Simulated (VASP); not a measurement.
A cell of Ge (diamond) near equilibrium:

```yaml
crystal:
  lattice:
    - [0.00000, 2.87431, 2.87431]
    - [2.87431, 0.00000, 2.87431]
    - [2.87431, 2.87431, 0.00000]
  atoms:
    - { symbol: Ge, position: [0.00000, 0.00000, 0.00000] }
    - { symbol: Ge, position: [0.25000, 0.25000, 0.25000] }
```

Method: PBE GGA, VASP's PBE PAW potentials (set 64) (plane waves; VASP 6.6.1).

| run | ΔE (meV/atom) | σxx | σyy | σzz | largest shear component, with its sign (GPa) | largest force (eV/Å) |
|---|---|---|---|---|---|---|
| as it is | 0.0 | 0.22 | 0.22 | 0.22 | 0.00 | 0.000 |
| after one change | 6.3 | 0.35 | 0.30 | 0.35 | -1.32 | 0.499 |
Stress is in GPa, positive when the cell is compressed.

Problem. Name the change that produced these shifts.
(A) isotropic strain of +3.0 %
(B) atom 1 (Ge) moved by -0.050 Å along y
(C) uniaxial strain of -4.0 % along y

Solution. B, atom 1 (Ge) moved by -0.050 Å along y

The compound is Ge in the diamond structure.
